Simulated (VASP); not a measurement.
All values below come from PBE GGA, VASP's PBE PAW potentials (set 64) (plane waves; VASP).

VASP ran on this input.

POSCAR:
```
CuI(110) slab
1
    6.0772797817     0.0000000000     0.0000000000
    0.0000000000     4.2972857185     0.0000000000
    0.0000000000     0.0000000000    32.2567786962
Cu I
8 8
Direct
  0.9647399354   0.0000000000   0.7258801435
  0.5029142828   0.5000000000   0.6665619588
  0.9982889674   0.0000000000   0.5997951460
  0.5005492639   0.5000000000   0.5335256265
  0.0005492639   0.0000000000   0.4664743735
  0.4982889674   0.5000000000   0.4002048540
  0.0029142828   0.0000000000   0.3334380412
  0.4647399354   0.5000000000   0.2741198565
  0.2584682421   0.0000000000   0.6693716898
  0.7743768459   0.5000000000   0.7379600852
  0.2499504169   0.0000000000   0.5335973065
  0.7507120456   0.5000000000   0.5994048165
  0.2507120456   0.0000000000   0.4005951835
  0.7499504169   0.5000000000   0.4664026935
  0.2743768459   0.0000000000   0.2620399148
  0.7584682421   0.5000000000   0.3306283102
```

### KPOINTS
```
Automatic mesh
0
Gamma
4 5 1
0 0 0
```

### INCAR
```
! general
SYSTEM   =  CuI(110) slab
PREC     =  Normal
ENCUT    =  400
LREAL    =  .FALSE.
LASPH    =  .TRUE.

! electronic loop
EDIFF    =  1E-6
NELM     =  100
NELMIN   =  4
ALGO     =  Normal
LMAXMIX  =  4

! smearing
ISMEAR   =  0
SIGMA    =  0.05

! functional
GGA      =  PE

! output
LWAVE    =  .FALSE.
LCHARG   =  .FALSE.
LORBIT   =  11
LVHAR    =  .TRUE.

! other
LDIPOL   =  .TRUE.
IDIPOL   =  3
DIPOL    =  0.5 0.5 0.5
```

POTCAR, in this order: Cu I (PBE.64 set). Program: vasp_std. Read from the step before: WAVECAR.

Output

OUTCAR:
```
 ion  position               nearest neighbor table
   1  0.965  0.000  0.726-  10 2.47  10 2.47   9 2.55
   2  0.503  0.500  0.667-   9 2.61   9 2.61  12 2.64  10 2.83
   3  0.998  0.000  0.600-  12 2.62  12 2.62  11 2.63   9 2.75
   4  0.501  0.500  0.534-  12 2.61  11 2.63  11 2.63  14 2.64
   5  0.001  0.000  0.466-  13 2.61  14 2.63  14 2.63  11 2.64
   6  0.498  0.500  0.400-  13 2.62  13 2.62  14 2.63  16 2.75
   7  0.003  0.000  0.333-  16 2.61  16 2.61  13 2.64  15 2.83
   8  0.465  0.500  0.274-  15 2.47  15 2.47  16 2.55
   9  0.258  0.000  0.669-   1 2.55   2 2.61   2 2.61   3 2.75
  10  0.774  0.500  0.738-   1 2.47   1 2.47   2 2.83
  11  0.250  0.000  0.534-   3 2.63   4 2.63   4 2.63   5 2.64
  12  0.751  0.500  0.599-   4 2.61   3 2.62   3 2.62   2 2.64
  13  0.251  0.000  0.401-   5 2.61   6 2.62   6 2.62   7 2.64
  14  0.750  0.500  0.466-   6 2.63   5 2.63   5 2.63   4 2.64
  15  0.274  0.000  0.262-   8 2.47   8 2.47   7 2.83
  16  0.758  0.500  0.331-   8 2.55   7 2.61   7 2.61   6 2.75
  LATTYP: Found a simple orthorhombic cell.
 ALAT       =     4.2972857185
 B/A-ratio  =     1.4142135710
 C/A-ratio  =     7.5063146389
 Subroutine PRICEL returns:
 Original cell was already a primitive cell.
 Subroutine GETGRP returns: Found  4 space group operations
The static configuration has the point symmetry C_1h.
...
```

### OSZICAR
```
       N       E                     dE             d eps       ncg     rms          rms(c)
DAV:   1    -0.439239008200E+02   -0.43924E+02   -0.25124E-05  2052   0.490E-02    0.740E-03
DAV:   2    -0.439239002267E+02    0.59330E-06   -0.82544E-06  1616   0.791E-02    0.346E-03
DAV:   3    -0.439238998400E+02    0.38671E-06   -0.19436E-06  1034   0.359E-02    0.131E-03
DAV:   4    -0.439238996571E+02    0.18287E-06   -0.58253E-07  1034   0.145E-02
   1 F= -.43923900E+02 E0= -.43923900E+02  d E =-.363815E-12
```

OUTCAR:
```
------------------------ aborting loop because EDIFF is reached ----------------------------------------
  FORCE on cell =-STRESS in cart. coord.  units (eV):
  Direction    XX          YY          ZZ          XY          YZ          ZX
  --------------------------------------------------------------------------------------
  Total       -0.2098241      1.9400180     -2.3701241      0.0000000      0.0000000      0.0000000
  in kB       -0.3990630      3.6897071     -4.5077230      0.0000000      0.0000000      0.0000000
  external PRESSURE =      -0.4056930 kB  Pullay stress =       0.0000000 kB
  volume of cell :      842.41
      direct lattice vectors                 reciprocal lattice vectors
     6.077279782  0.000000000  0.000000000     0.164547303  0.000000000  0.000000000
     0.000000000  4.297285719  0.000000000     0.000000000  0.232705030  0.000000000
     0.000000000  0.000000000 32.256778696     0.000000000  0.000000000  0.031001236
  FREE ENERGIE OF THE ION-ELECTRON SYSTEM (eV)
  ---------------------------------------------------
  free  energy   TOTEN  =       -43.9238996571 eV

  energy  without entropy=      -43.9238996571  energy(sigma->0) =      -43.92389966

 total charge

# of ion       s       p       d       tot
------------------------------------------
    1        0.368   0.269   9.333   9.970
    2        0.314   0.236   9.338   9.889
    3        0.318   0.244   9.336   9.899
    4        0.325   0.257   9.333   9.915
    5        0.325   0.257   9.333   9.915
    6        0.318   0.244   9.336   9.899
    7        0.314   0.236   9.338   9.889
    8        0.368   0.269   9.333   9.970
    9        1.493   2.758   0.053   4.304
   10        1.494   2.782   0.044   4.320
   11        1.493   2.759   0.052   4.304
   12        1.492   2.758   0.054   4.304
   13        1.492   2.758   0.054   4.304
   14        1.493   2.759   0.052   4.304
   15        1.494   2.782   0.044   4.320
   16        1.493   2.758   0.053   4.304
--------------------------------------------------
tot         14.595  24.126  75.087 113.808
```
(Selected blocks of OUTCAR.)

The run did not end as a converged relaxation.

The cell is a thin slab with vacuum, built from CuI (zinc blende): (110) face.
